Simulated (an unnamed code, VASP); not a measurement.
# MnTeSe (1T-MnSeTe bilayer, like faces together): VASP beside the unnamed code

Wanted: the spread between two codes on one cell, functional and k mesh. The structure shown is the start of the unnamed-code relaxation below; VASP solves that cell, so the two are compared at the walk's first step.

Calculated with the unnamed code; plane waves, with VASP 6.6.1 beside it; PBE with D3(BJ).

### Step 1. Starting point

The cell holds 6 atoms: 2 Te, 2 Mn and 2 Se. Its edges and angles: a = 3.637 Å, b = 3.637 Å, c = 48.841 Å, α = 90.0°, β = 90.0°, γ = 120.0°. Vacuum lies along c.

### Step 2. The unnamed code: relaxation, PBE with D3(BJ)

The unnamed code runs on its default PAW (the set named soft_2) files.

The two programs are compared at the cell with which this relaxation starts, whose forces are those of its first step.

Contents of input.yaml:

```yaml
crystal:
  lattice:
    - [3.6372765, 0.0, 0.0]
    - [-1.81863825, 3.1499738496, 0.0]
    - [0.0, 0.0, 48.84051466]
  atoms:
    - { symbol: Te, position: [0.6666666667, 0.3333333333, 0.4084723541] }
    - { symbol: Mn, position: [0.0, 0.0, 0.4416002732], spin: 4.0 }
    - { symbol: Se, position: [0.3333333333, 0.6666666667, 0.4682640527] }
    - { symbol: Te, position: [0.0, 0.0, 0.5915276459] }
    - { symbol: Mn, position: [0.3333333333, 0.6666666667, 0.5583997268], spin: 4.0 }
    - { symbol: Se, position: [0.6666666667, 0.3333333333, 0.5317359473] }
  periodic: [true, true, false]
magnetization:
  spin_polarized: true
kpoints:
  mp_grid: { grid: [12, 12, 1] }
hamiltonian:
  xc: pbe
  dispersion: d3bj
scf:
  occupations: { method: fermi_dirac, width: 0.05 }
  convergence: { dr2_threshold: 1.0e-09 }
relax:
  f_tol: 0.004
  max_steps: 90
  cell: {}
output:
  write_potential: true
  write_density: true
  volumetric_format: npy
```

On the command line:

```
> dft run input.yaml --threads 4 --pin off --max-ram 12288MiB --backend cpu --events-out ev --progress --plain --runs-dir out
```

Numbers of over 12 decimals in the logs are rounded to 6 here.

The log of the run:

```text
Warning: relax.cell: scf.convergence.dr2_threshold = 1e-9 eV is looser than the 1.67250605576e-10 eV advised for a relaxation that steers and ends on the stress (1e-10 eV for each atom of the cell: 6, times the square of relax.cell.stress_2d_tol = 0.05 N/m over 18.9 Å (the atoms' height at the walk's start and 5 Å past either face), 2.640e-2 GPa, over a crystal's default 0.05). What an SCF threshold leaves in a stress goes as its square root, and in the free energy as the threshold itself, and one threshold admits the most on a small cell: [figures from the program's tests cut] Set scf.convergence.dr2_threshold to 1.67250605576e-10 eV or tighter. [rest of the remark cut]
Engine: dft, x86_64-unknown-linux-gnu
Pseudopotentials: kind: paw
Pseudopotential: Te, paw, valence charge 16, recommended cutoff 420 eV (normal), Te.paw
Pseudopotential: Mn, paw, valence charge 15, recommended cutoff 420 eV (normal), Mn.paw
Pseudopotential: Se, paw, valence charge 16, recommended cutoff 420 eV (normal), Se.paw
Functional definition: PBE
  parameter kappa = 0.804
  parameter beta = 0.066725
  exchange = pbe_x(kappa = kappa, mu = beta*pi^2/3)
  correlation = pbe_c(beta = beta)
Crystal: 6 atoms, lattice volume = 559.582 Å³
Basis set: ecut = 420 eV, 10807 PW (Γ), exchange–correlation on 50×50×720 points (8 copies of the dense FFT grid, shifted against one another)
Bands: 62, of which v1, the nominal top of the filled ones, is band 47 counted from 1 (46 counted from 0)
Symmetry: 6 space group operations
Space group: P3m1 (ITA 156), of the structure as read, at distance tolerance 8.2e-5 Å
Magnetic group: BNS 156.49 (UNI 1279), of the structure as read, at distance tolerance 8.2e-5 Å
k-points: 19 of 144 (time reversal used)
Non-local potential: Te, projectors of the file, l = 0: 2, l = 1: 2, l = 2: 2, l = 3: 2
Non-local potential: Mn, projectors of the file, l = 0: 3, l = 1: 2, l = 2: 3, l = 3: 1
Non-local potential: Se, projectors of the file, l = 0: 2, l = 1: 2, l = 2: 3, l = 3: 1
PAW form: soft (Blöchl's): semilocal exchange-correlation on the pseudo side does not see the compensation charge
PAW one-centre angular grid: Te, 590 points (default); XC on 64 Gauss nodes
PAW one-centre angular grid: Mn, 590 points (default); XC on 64 Gauss nodes
PAW one-centre angular grid: Se, 590 points (default); XC on 64 Gauss nodes
Initial density: superposition of atomic densities (neutral atoms: chi_scale 0, normalization atom)
Starting moments: Σ|m| = 8 μB on 2 of 6 sites
Initial wavefunctions: pseudopotential atomic-orbital guess
Functional: x = pbe(κ = 0.804, μ = 0.219515), c = pbe(β = 0.066725)
SCF iter   1: F=—  HF=-32698.856770 eV  |F-HF|=—  |Δ(HF+E_count)|=         —  Δρ=1.26e-2 (↑1.26e-2 ↓9.42e-3)  dr2=2.98e0  dr2_m=3.86e-1  M=6.227 μB ∫|m|=7.977 μB  β_m=0.30  ethr=3.10e-3  ⟨swp⟩=15.7  Hψ=14917  notcnv=0  defer=32
Mixer restart at iter 1: flushing history
preconditioner: auto → LDOS  [metal: Δε(μ)=0.021 eV  Ē_g=9.169 eV  σ=0.050 eV  W_gap=0.10  n_scr=60 (ndim 8)  ℏωp=9.7 eV  f_vac=0.733  D(μ)=1.69/eV (n_scr^D=10)]
spin=Collinear: LDOS preconditioning applied to the charge; magnetization (m = ρ↑ − ρ↓) channel mixes plain (no charge-response kernel on spin).
SCF iter   2: F=—  HF=-32698.901095 eV  |F-HF|=—  |Δ(HF+E_count)|=   4.43e-2  Δρ=8.50e-3 (↑8.50e-3 ↓7.01e-3)  dr2=7.66e-1  dr2_m=2.20e-1  M=6.190 μB ∫|m|=7.888 μB  β_m=0.50  ethr=3.10e-3  ⟨swp⟩=2.9  Hψ=3835  notcnv=0  defer=218
SCF iter   3: F=—  HF=-32699.404155 eV  |F-HF|=—  |Δ(HF+E_count)|=   5.03e-1  Δρ=5.04e-3 (↑5.04e-3 ↓3.55e-3)  dr2=3.66e-2  dr2_m=8.79e-2  M=6.060 μB ∫|m|=7.583 μB  β_m=0.59  ethr=8.15e-4  ⟨swp⟩=3.8  Hψ=3840  notcnv=0  defer=218
SCF iter   4: F=—  HF=-32699.573765 eV  |F-HF|=—  |Δ(HF+E_count)|=         —  Δρ=5.66e-3 (↑4.39e-3 ↓5.66e-3)  dr2=1.68e-2  dr2_m=1.28e-1  M=5.844 μB ∫|m|=7.031 μB  β_m=0.59  ethr=3.89e-5  ⟨swp⟩=3.9  Hψ=5840  notcnv=0  defer=224
SCF iter   5: F=—  HF=-32699.581635 eV  |F-HF|=—  |Δ(HF+E_count)|=   7.87e-3  Δρ=3.13e-3 (↑3.13e-3 ↓2.62e-3)  dr2=3.91e-3  dr2_m=4.18e-2  M=5.809 μB ∫|m|=6.906 μB  β_m=0.80  ethr=1.79e-5  ⟨swp⟩=3.4  Hψ=5037  notcnv=0  defer=223
SCF iter   6: F=—  HF=-32699.581577 eV  |F-HF|=—  |Δ(HF+E_count)|=   5.78e-5  Δρ=7.71e-4 (↑4.93e-4 ↓7.71e-4)  dr2=9.25e-3  dr2_m=2.21e-4  M=5.755 μB ∫|m|=6.777 μB  β_m=0.70  ethr=4.15e-6  ⟨swp⟩=3.0  Hψ=5297  notcnv=0  defer=223
[...]
WARN: The output density's exchange-correlation potential varies sharply where the density is thin. Do not read a vacuum level from v_tot or v_xc, or from such a field of the output density. On a cell that repeats whose density bears no net charge and no dipole along the vacuum's axis use v_es (v_loc + v_h of the components); under efield.dipole_correction with no amplitude use v_es + v_field, which holds any externa [...]
dispersion: the relaxed geometry stands within reach of a switch of an atom's C6, across which e_disp changes (each atom's share, over what another start of this relaxation can change, by strains that relax.cell.fix and crystal.periodic leave, which move a neighbour at the mean distance by 0.05 Å at the most, and each atom moved with its periodic images by 0.025 Å at the most, and none along a coordinate that relax.c [...]
SCF converged after 17 iterations
an eigenvalue changed by more than its tolerance at an iteration that met the thresholds in force, so the SCF went on 3 times, its first undamped step at iteration 14: the last check found none over its tolerance
Magnetization: 5.9393 μB (49.9697 up, 44.0303 down)
Absolute magnetization: 7.1281 μB (∫|ρ↑−ρ↓|, with the PAW one-centre terms)
Spin contamination: 0.4290 ħ² per cell (⟨S²⟩ above its minimum at these occupations)
Per-site moments (μB) at R_I (Å): [(-0.104036, 1.119404), (3.002451, 1.023632), (-0.078347, 1.023632), (-0.106080, 1.119338), (3.042321, 1.025067), (-0.083313, 1.025067)]
Free energy (F): -32699.998491 eV
Harris-Foulkes:  -32699.998491 eV  (|F-HF|=3.49e-10)
Internal energy: -32699.972885 eV  (E = F + TS)
E sigma→0 (E₀):  -32699.985688 eV
Entropy (-TS):   -0.025606 eV (-4.268 meV/atom)
Fermi energy:    -4.492852 eV
--- Per-component energies (eV) ---
  E_band       = -3205.244679
  E_kinetic    = 1201.681765
  E_local      = -612454.564411  (includes V_loc(G=0)·N_el)
  E_nonlocal   = -1321.346254
  E_hartree    = 305493.709817
  E_xc         = -681.970445
  E_vxc        = -692.410700  (∫ρ·V_xc dr)
  E_paw        = -15751.842668  (= ΣΔE_a)
  E_vpaw       = -926.020631  (= ΣTr[D̂ρ^β])
  E_aug_tail   = -0.001556  (compensation charges beyond the density's cutoff)
  E_ewald      = 290816.650232
  E_disp       = -2.289365  (pairwise vdW)
  E_smearing   = -0.025606  (= −TS)
  E_closure    = 0.000000  (closes the sum)
  Σ components = -32699.998491   (vs F -32699.998491, Δ=0.00e0)
--- Forces (eV/Å), atoms counted from 1 ---
  atom   1  Te     0.00000000    -0.00000000     0.00008589
  atom   2  Mn    -0.00000000     0.00000000     0.00073372
  atom   3  Se    -0.00000000     0.00000000    -0.00073442
  atom   4  Te     0.00000000    -0.00000000    -0.00163842
  atom   5  Mn    -0.00000000     0.00000000     0.00144272
  atom   6  Se    -0.00000000     0.00000000     0.00011021
  max |Σ_I F_I| component: 3.07e-7 eV/Å
--- 2D stress c σ (N/m, compression-positive) ---
       -0.002556       0.000000      -0.000000
       -0.000000      -0.002556      -0.000000
       -0.000000      -0.000000      -0.000000
  P = ½ c Tr σ = -0.0026 N/m
--- Band table (eV; the first three rows and the last of 38) ---
  k-point 0 ↑: bands = [... 43 lower, -6.9606, -6.3443, -4.5438, -4.2702, -4.2702, -3.9866, -3.9866, -2.5794, ... 11 higher]
  k-point 1 ↑: bands = [... 43 lower, -6.9260, -6.2048, -5.0878, -4.4483, -4.3816, -4.0805, -4.0759, -3.1228, ... 11 higher]
  k-point 2 ↑: bands = [... 43 lower, -6.9400, -5.9246, -5.7595, -5.3071, -4.6860, -4.5673, -4.3621, -4.0145, ... 11 higher]
  k-point 18 ↓: bands = [... 43 lower, -6.5955, -3.8180, -3.7760, -3.6388, -3.6056, -3.5578, -3.5384, -3.1689, ... 11 higher]
  the weakly bound empty levels are not read free of the cell's end (no_gap_told)
--- Relaxed structure (9 steps of the walk, 6 accepted, 1 SCFs on fresh bases) ---
  F+E_penalty+E_count = -32699.99849055 eV   max|allowed force component| = 1.638e-3 eV/Å   (the final SCF, on the basis selected at the relaxed cell)
  cell:  # Å, volume = 560.4411 Å³
    - [3.640069, 0, 0]
    - [-1.820034, 3.152392, 0]
    - [0, 0, 48.84051466]
  atoms:
    - { symbol: Te, position: [0.666667, 0.333333, 0.410072] }
    - { symbol: Mn, position: [0, 0, 0.445224] }
    - { symbol: Se, position: [0.333333, 0.666667, 0.472242] }
    - { symbol: Te, position: [0, 0, 0.589969] }
    - { symbol: Mn, position: [0.333333, 0.666667, 0.554822] }
    - { symbol: Se, position: [0.666667, 0.333333, 0.527670] }
```

Run time: 6 min. Hardware: 4 threads of Intel Xeon Platinum 8488C (Sapphire Rapids), shared host; peak memory 2.1 GiB.

### Step 3. VASP: single point, PBE with D3(BJ), start cell

The same cell, functional, mesh and smearing now go to VASP, with its own data sets.

Lines of VASP's logs that name or quote its potential files are left out.

Contents of INCAR:

```
SYSTEM = MnTeSe
PREC = Accurate
ENCUT = 400
EDIFF = 1E-06
NELM = 200
ISMEAR = -1
SIGMA = 0.05
LREAL = .FALSE.
ALGO = Normal
GGA = PE
IVDW = 12
NBANDS = 38
ISPIN = 2
MAGMOM = -0.1 -0.11 3 3.04 -0.08 -0.08
LASPH = .TRUE.
LMAXMIX = 4
LORBIT = 11
LWAVE = .FALSE.
LCHARG = .FALSE.
ISIF = 2
LDIPOL = .TRUE.
IDIPOL = 3
DIPOL = 0.5 0.5 0.5
LVHAR = .TRUE.
GGA_COMPAT = .FALSE.
NELMDL = -8
KPAR = 2
```

Contents of POSCAR:

```
MnTeSe
1.0
    3.6372770000      0.0000000000      0.0000000000
   -1.8186380000      3.1499740000      0.0000000000
    0.0000000000      0.0000000000     48.8405150000
Te Mn Se
2 2 2
Direct
    0.6666664305      0.3333332275      0.4084723513
    0.0000000000      0.0000000000      0.5915276487
    0.0000000000      0.0000000000      0.4416002780
    0.3333332946      0.6666667725      0.5583997220
    0.3333332946      0.6666667725      0.4682640427
    0.6666664305      0.3333332275      0.5317359369
```

Contents of KPOINTS:

```
Automatic mesh
0
Gamma
12 12 1
0 0 0
```

The projector-augmented-wave data sets are Te, Mn_pv and Se (PBE family, release 64).

On the command line:

```
> mpirun -np 2 vasp_std
```

The log of the run:

```text
[banner, memory and clock lines left out]
running    2 mpi-ranks, on    1 nodes
 distrk:  each k-point on    1 cores,    2 groups
 distr:  one band on    1 cores,    1 groups

 POSCAR found type information on POSCAR TeMnSe
 POSCAR found :  3 types and       6 ions
 LDA part: xc-table for (Slater+PW92), standard interpolation
 POSCAR, INCAR and KPOINTS ok, starting setup
 FFT: planning ... GRIDC
 FFT: planning ... GRID_SOFT
 FFT: planning ... GRID
 WAVECAR not read
 entering main loop
       N       E                     dE             d eps       ncg     rms          rms(c)
DAV:   1     0.297445091356E+03    0.29745E+03   -0.20074E+04  3488   0.801E+02
DAV:   2    -0.521780538487E+01   -0.30266E+03   -0.28758E+03  3588   0.222E+02
DAV:   3    -0.360890365328E+02   -0.30871E+02   -0.30183E+02  3602   0.658E+01
DAV:   4    -0.371195508382E+02   -0.10305E+01   -0.10284E+01  3682   0.135E+01
DAV:   5    -0.371386764555E+02   -0.19126E-01   -0.19121E-01  3838   0.194E+00
DAV:   6    -0.371392683189E+02   -0.59186E-03   -0.59185E-03  3982   0.327E-01
DAV:   7    -0.371392817324E+02   -0.13413E-04   -0.13413E-04  3924   0.432E-02
DAV:   8    -0.371392822632E+02   -0.53087E-06   -0.53087E-06  3188   0.768E-03    0.221E+01
DAV:   9    -0.518833164289E+02   -0.14744E+02   -0.80568E+01  3292   0.732E+01    0.585E+01
DAV:  10    -0.324182890552E+02    0.19465E+02   -0.35064E+01  3430   0.581E+01    0.849E+00
DAV:  11    -0.334523770999E+02   -0.10341E+01   -0.52585E+00  3352   0.113E+01    0.669E+00
DAV:  12    -0.340620883656E+02   -0.60971E+00   -0.70164E+00  3438   0.134E+01    0.106E+01
DAV:  13    -0.334656545844E+02    0.59643E+00   -0.89523E+00  3630   0.162E+01    0.559E+00
DAV:  14    -0.331466645414E+02    0.31899E+00   -0.69723E-01  3612   0.518E+00    0.203E+00
[...]
DAV:  40    -0.332989987443E+02   -0.14255E-04   -0.16391E-07  2108   0.120E-03    0.867E-04
DAV:  41    -0.332990075368E+02   -0.87924E-05   -0.74071E-08  1986   0.866E-04    0.587E-04
DAV:  42    -0.332990126204E+02   -0.50836E-05   -0.32876E-08  1948   0.401E-04    0.319E-04
DAV:  43    -0.332990176918E+02   -0.50714E-05   -0.43929E-08  1854   0.497E-04    0.216E-04
DAV:  44    -0.332990196321E+02   -0.19403E-05   -0.15441E-08  1966   0.324E-04    0.104E-04
DAV:  45    -0.332990208374E+02   -0.12053E-05   -0.86357E-09  1936   0.213E-04    0.744E-05
DAV:  46    -0.332990219426E+02   -0.11052E-05   -0.62818E-09  1918   0.152E-04    0.645E-05
DAV:  47    -0.332990223283E+02   -0.38568E-06   -0.19362E-09  1966   0.112E-04
   1 F= -.35141809E+02 E0= -.35129142E+02  d E =-.253345E-01  mag=     5.7374
```

[end of part 1 of 2]

[Lines on the potential files, build, host, timing and source positions are cut from VASP's logs without a mark.]

[Logs are printed without paths, hosts, clocks, repeated set-up lines and the standing remarks that a program may print on its own settings, such as how far it seeks lower states.]

[Hosts, paths, dates, database ids (printed as entryN), source tags and the programs' standing remarks are cut or masked in the printed files.]

[VASP runs that did not converge can be left out without a line of their own.]
